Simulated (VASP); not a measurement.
These are HSE06 screened hybrid, VASP's PBE PAW potentials (set 64) (plane waves; VASP) values and carry that method's errors.

Input for VASP

### POSCAR
```
Ca atom
1
   12.0000000000     0.0000000000     0.0000000000
    0.0000000000    12.5000000000     0.0000000000
    0.0000000000     0.0000000000    13.0000000000
Ca
1
Direct
  0.0000000000   0.0000000000   0.0000000000
```

INCAR:
```
SYSTEM = Ca atom
PREC = Normal
ENCUT = 520
EDIFF = 1E-6
NELM = 200
ALGO = All
LREAL = .FALSE.
LASPH = .TRUE.
ISMEAR = 0
SIGMA = 0.01
GGA = PE
HFSCREEN = 0.2
AEXX = 0.25
LHFCALC = .TRUE.
PRECFOCK = Fast
ISYM = 0
ISPIN = 2
MAGMOM = 0
LORBIT = 10
LWAVE = .FALSE.
LCHARG = .FALSE.
NUPDOWN = 0
```

### KPOINTS
```
Automatic mesh
0
Gamma
1 1 1
0 0 0
```

POTCAR, in this order: Ca_sv (PBE.64 set). Program: vasp_gam. Read from the step before: WAVECAR.

What VASP printed:

### OUTCAR
```
 ion  position               nearest neighbor table
   1  0.000  0.000  0.000-
 Subroutine IBZKPT returns following result:
 Found      1 irreducible k-points:

 Following reciprocal coordinates:
            Coordinates               Weight
  0.000000  0.000000  0.000000      1.000000
 Subroutine IBZKPT_HF returns following result:
   k-points           NKPTS =      1   k-points in BZ     NKDIM =      1   number of bands    NBANDS=      9
   number of dos      NEDOS =    301   number of ions     NIONS =      1
   total plane-waves  NPLWV = 392000
   dimension x,y,z NGX =    70 NGY =   70 NGZ =   80
   dimension x,y,z NGXF=   140 NGYF=  140 NGZF=  160
   ions per type =               1
   PREC   = normal    normal or accurate (medium, high low for compatibility)
   ISTART =      1    job   : 0-new  1-cont  2-samecut
   ICHARG =      0    charge: 1-file 2-atom 10-const
   ISPIN  =      2    spin polarized calculation?
   LNONCOLLINEAR =      F non collinear calculations
   LSORBIT =      F    spin-orbit coupling
   INIWAV =      1    electr: 0-lowe 1-rand  2-diag
   ENCUT  =  520.0 eV  38.22 Ry    6.18 a.u.  22.31 23.24 24.17*2*pi/ulx,y,z
   NELM   =    200;   NELMIN=  2; NELMDL=  0     # of ELM steps
   EDIFF  = 0.1E-05   stopping-criterion for ELM
   LREAL  =      F    real-space projection
   NLSPLINE    = F    spline interpolate recip. space projectors
   LMAXMIX     =    2 max onsite mixed and CHGCAR
   VOSKOWN=      0    Vosko Wilk Nusair interpolation
   EDIFFG = 0.1E-04   stopping-criterion for IOM
   NSW    =      0    number of steps for IOM
   NBLOCK =      1;   KBLOCK =      1    inner block; outer block
   IBRION =     -1    ionic relax: 0-MD 1-quasi-New 2-CG
   NFREE  =      0    steps in history (QN), initial steepest desc. (CG)
   ISIF   =      0    stress and relaxation
   ISYM   =      0    0-nonsym 1-usesym 2-fastsym
   TEIN   =    0.0    initial temperature
   TEBEG  =    0.0;   TEEND  =   0.0 temperature during run
   SMASS  =  -3.00    Nose mass-parameter (am)
   PSTRESS=    0.0 pullay stress
   NELECT =      10.0000    total number of electrons
   EFERMI =   0.00;   METHOD = LEGACY
   ISMEAR =     0;   SIGMA  =   0.01  broadening in eV -4-tet -1-fermi 0-gaus
   IALGO  =     58    algorithm
   LDIAG  =      T    sub-space diagonalisation (order eigenvalues)
   IMIX   =      4    mixing-type and parameters
     AMIX     =   0.40;   BMIX     =  1.00
     AMIX_MAG =   1.60;   BMIX_MAG =  1.00
     AMIN     =   0.10
   GGA     = PE    functional components
   VOSKOWN =     0    Vosko Wilk Nusair interpolation
   LHFCALC =     T    Hartree Fock is set to
   NKREDX  =     1    reduce k-point grid by
   AEXX    =    0.2500 exact exchange contribution
   HFSCREEN=    0.2000 screening length (either q_TF or 0.3 A-1)
   HFRCUT  =    0.0000 spherical cutoff for potential kernel
   AGGAX   =    0.7500 GGA exchange part
   ALDAC   =    1.0000 LDA correlation
   AGGAC   =    1.0000 GGA correlation
  energy-cutoff  :      520.00
  volume of cell :     1950.00
      direct lattice vectors                 reciprocal lattice vectors
    12.000000000  0.000000000  0.000000000     0.083333333  0.000000000  0.000000000
     0.000000000 12.500000000  0.000000000     0.000000000  0.080000000  0.000000000
     0.000000000  0.000000000 13.000000000     0.000000000  0.000000000  0.076923077
 k-point     1 :   0.0000 0.0000 0.0000  plane waves:   26244
 maximum number of plane-waves:     26244
```

OSZICAR:
```
       N       E                     dE             d eps       ncg     rms           ort
SDA:   1    -0.357567270929E-01   -0.35757E-01    0.00000E+00     9   0.151E-01   0.000E+00
CGA:   2    -0.378565424887E-01   -0.20998E-02   -0.20983E-02     9   0.855E-02  -0.403E-04
CGA:   3    -0.397844569484E-01   -0.19279E-02   -0.19257E-02     9   0.630E-02   0.674E-04
CGA:   4    -0.406270781536E-01   -0.84262E-03   -0.84642E-03     9   0.271E-02   0.600E-04
CGA:   5    -0.412830103787E-01   -0.65593E-03   -0.65491E-03     9   0.194E-02   0.207E-04
CGA:   6    -0.415504386914E-01   -0.26743E-03   -0.26813E-03     9   0.636E-03   0.119E-04
CGA:   7    -0.416532789239E-01   -0.10284E-03   -0.10318E-03     9   0.208E-03   0.119E-04
CGA:   8    -0.416853569458E-01   -0.32078E-04   -0.32191E-04     9   0.589E-04   0.321E-05
CGA:   9    -0.416945390516E-01   -0.91821E-05   -0.92290E-05     9   0.250E-04   0.162E-05
CGA:  10    -0.416987325585E-01   -0.41935E-05   -0.42010E-05     9   0.105E-04   0.441E-06
CGA:  11    -0.417009759822E-01   -0.22434E-05   -0.22981E-05     9   0.698E-05  -0.149E-05
CGA:  12    -0.417020366848E-01   -0.10607E-05   -0.10512E-05     9   0.368E-05  -0.137E-05
CGA:  13    -0.417025788468E-01   -0.54216E-06   -0.54397E-06     9   0.205E-05  -0.804E-06
   1 F= -.41702579E-01 E0= -.41702579E-01  d E =-.228045E-33  mag=     0.0000
```

### OUTCAR
```
------------------------ aborting loop because EDIFF is reached ----------------------------------------
  volume of cell :     1950.00
      direct lattice vectors                 reciprocal lattice vectors
    12.000000000  0.000000000  0.000000000     0.083333333  0.000000000  0.000000000
     0.000000000 12.500000000  0.000000000     0.000000000  0.080000000  0.000000000
     0.000000000  0.000000000 13.000000000     0.000000000  0.000000000  0.076923077
 POSITION                                       TOTAL-FORCE (eV/Angst)
 -----------------------------------------------------------------------------------
      0.00000      0.00000      0.00000         0.000002     -0.000001      0.000000
 -----------------------------------------------------------------------------------
    total drift:                                0.000002     -0.000001      0.000000
  FREE ENERGIE OF THE ION-ELECTRON SYSTEM (eV)
  ---------------------------------------------------
  free  energy   TOTEN  =        -0.0417025788 eV

  energy  without entropy=       -0.0417025788  energy(sigma->0) =       -0.04170258

  exchange ACFDT corr.  =         0.00000000  see jH, gK, PRB 81, 115126

 total charge

# of ion       s       p       d       tot
------------------------------------------
    1        2.175   5.794   0.000   7.969

 magnetization (x)

# of ion       s       p       d       tot
------------------------------------------
    1       -0.000  -0.000   0.000  -0.000
```
(Selected blocks of OUTCAR.)

**OUTCAR**
```
 val. band max:       -3.8334738265   @ k =   0.0000   0.0000   0.0000

 cond. band min:      -0.8288426328   @ k =   0.0000   0.0000   0.0000


 Fermi energy:        -3.7488358814

 spin component 1

 k-point     1 :       0.0000    0.0000    0.0000
  band No.  band energies     occupation
      1     -50.4243      1.00000
      2     -29.8304      1.00000
      3     -29.8303      1.00000
      4     -29.8302      1.00000
      5      -3.8335      1.00000
      6      -0.8288      0.00000
      7      -0.8257      0.00000
      8      -0.8136      0.00000
      9      -0.8127      0.00000

 Fermi energy:        -3.7488358814

 spin component 2

 k-point     1 :       0.0000    0.0000    0.0000
  band No.  band energies     occupation
      1     -50.4243      1.00000
      2     -29.8304      1.00000
      3     -29.8303      1.00000
      4     -29.8302      1.00000
      5      -3.8335      1.00000
      6      -0.8282      0.00000
      7      -0.8258      0.00000
      8      -0.8141      0.00000
      9      -0.8131      0.00000
```

The atom is in its closed-shell 4s² singlet ground state.

The cell is a free atom in a box.
